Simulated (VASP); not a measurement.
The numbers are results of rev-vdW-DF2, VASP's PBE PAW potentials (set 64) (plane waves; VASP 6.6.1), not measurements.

VASP ran on this input.

### KPOINTS
```
K-points
0
gamma
 8 8 4
```

File POSCAR:
```
ZrSe2
1
    1.8867103147    -3.2678783526     0.0000000000
    1.8867103147     3.2678783526    -0.0000000000
   -0.0000000000     0.0000000000     6.1339169428
Zr Se
1 2
Direct
  1.0000000000   0.0000000000   0.0000000000
  0.3333330000   0.6666670000   0.2589759619
  0.6666670000   0.3333330000   0.7410240381
```

**INCAR**
```
AGGAC = 0.0
GGA = MK
LMAXMIX = 4   ! l cut-off of mixed one-centre charges
LORBIT = 11   ! lm-projected
ZAB_VDW = -1.8867
NELM = 100   ! most electronic steps
ALGO = Normal   ! blocked Davidson
LWAVE = .FALSE.
LCHARG = .TRUE.
PARAM1 = 0.1234568
ENCUT = 520
LEFG = .TRUE.
ISMEAR = -5   ! tetrahedra, Bloechl
SYSTEM = ZrSe2
LREAL = .FALSE.
PARAM2 = 0.7114
NEDOS = 601
LUSE_VDW = .TRUE.
LASPH = .TRUE.
EDIFF = 1E-7
PREC = Accurate
ISIF = 2   ! forces and stress, cell fixed
```

POTCAR, in this order: Zr_sv Se (PBE.64 set). Program: vasp_std.

Question: What does the run give for the energy per atom (σ→0)?

Answer: 
```yaml
energy per atom (σ→0): -4.859 eV/atom
```

File OSZICAR:
```
...
DAV:   7    -0.145784478955E+02    0.58722E-01   -0.50203E-01  1440   0.424E+00    0.265E+00
DAV:   8    -0.145762217358E+02    0.22262E-02   -0.98331E-02  1544   0.195E+00    0.514E-01
DAV:   9    -0.145772057678E+02   -0.98403E-03   -0.96562E-03  1400   0.775E-01    0.214E-01
DAV:  10    -0.145774217767E+02   -0.21601E-03   -0.84317E-04  1776   0.250E-01    0.786E-02
DAV:  11    -0.145773997493E+02    0.22027E-04   -0.30444E-05  1312   0.431E-02    0.232E-02
DAV:  12    -0.145774039582E+02   -0.42089E-05   -0.16239E-05  1568   0.295E-02    0.617E-03
DAV:  13    -0.145774040233E+02   -0.65114E-07   -0.44237E-07  1448   0.460E-03
   1 F= -.14577404E+02 E0= -.14577404E+02  d E =0.000000E+00
```

The compound is ZrSe2 in the 1T layered structure. It was relaxed first.
